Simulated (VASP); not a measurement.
Input of a VASP 6.6.1 run:

INCAR

```
SYSTEM = Y4GeS3
ALGO     = Normal         ! electronic algorithm
EDIFF    = 1E-6           ! SCF threshold, eV
ENCUT    = 410            ! plane-wave cutoff, eV
GGA      = PE             ! functional
GGA_COMPAT= .FALSE.      
ISIF     = 2              ! what is computed and relaxed
ISMEAR   = -1             ! smearing method
ISYM     = -1           
LASPH    = .TRUE.         ! aspherical terms in the spheres
LCHARG   = .FALSE.        ! write CHGCAR
LREAL    = Auto         
LWAVE    = .FALSE.        ! write WAVECAR
NBANDS   = 132            ! bands
NELM     = 120            ! most SCF steps
PREC     = Accurate       ! precision mode
SIGMA    = 0.1896         ! smearing width, eV
```

Contents of KPOINTS:

```
explicit points
1
Reciprocal
  0.25000000   0.25000000   0.25000000 1
```

File POSCAR:

```
Y4GeS3
1.0
    8.5505600000      0.0456240000     -0.3655510000
    0.0456240000      8.2896210000      0.2444080000
   -0.3655510000      0.2444080000      8.5078260000
Y Ge S
12 3 9
Direct
    0.3855803775      0.4717103542      0.6257005619
    0.8417559594      0.3376990812      0.8425801580
    0.2892939299     -0.0127969244      0.5005683421
    0.8936015268      0.1916369543      0.4893399709
    0.0724293058      0.5837838026      0.3603647011
    0.4524443437      1.1172476843      0.2110316090
    0.1294100731      0.7515831035      0.8004268139
    0.7048865562      0.5891802542      0.1261261829
    0.7033304857      0.8411987117      0.5407627598
   -0.0188733728      1.0118092005      0.1597995254
    0.2608951413      0.4219184570      0.9967587764
    0.5489571885      1.1097664399      0.8439461565
    0.4301364167      0.7064798860      0.3404878592
    0.1777509039      0.2884275019      0.2817527100
    0.7005996307      0.5080429095      0.4621848336
    0.8358458365      1.0261932506      0.8627305544
    0.7428890754      0.2209471250      0.1415154235
    1.0069395302      0.8231598975      0.5117910131
    0.4483712508      0.7211625198      0.7565609205
    0.9945099791      0.5679046160      0.0526310348
    0.2802408026      0.0936392096      0.9185776876
    0.0552290515      0.4759714008      0.7050207441
    0.5457188961      0.1298174818      0.5213389010
    0.4315280757      0.8122678084      0.0479840290
```

Potentials or basis: VASP PAW PBE potentials, release 64 (Y_sv, Ge_d, S).

Launch:

```sh
$ cat potpaw_PBE.64/Y_sv/POTCAR potpaw_PBE.64/Ge_d/POTCAR potpaw_PBE.64/S/POTCAR > POTCAR
$ mpirun -np 1 vasp_std > vasp.out
```

(1) What does it give for the pressure?

(2) Estimate the largest force.

Answers

(1) 1.5 GPa.

(2) 3.056 eV/Å.

Caveat: the atoms stand as in a frame of molecular dynamics.

Timing: the PBE single point behind this (24 atoms in its input) needed 6.2 min of wall time on one MPI rank of AMD EPYC 7571. The host was shared with other jobs, which can slow a run.
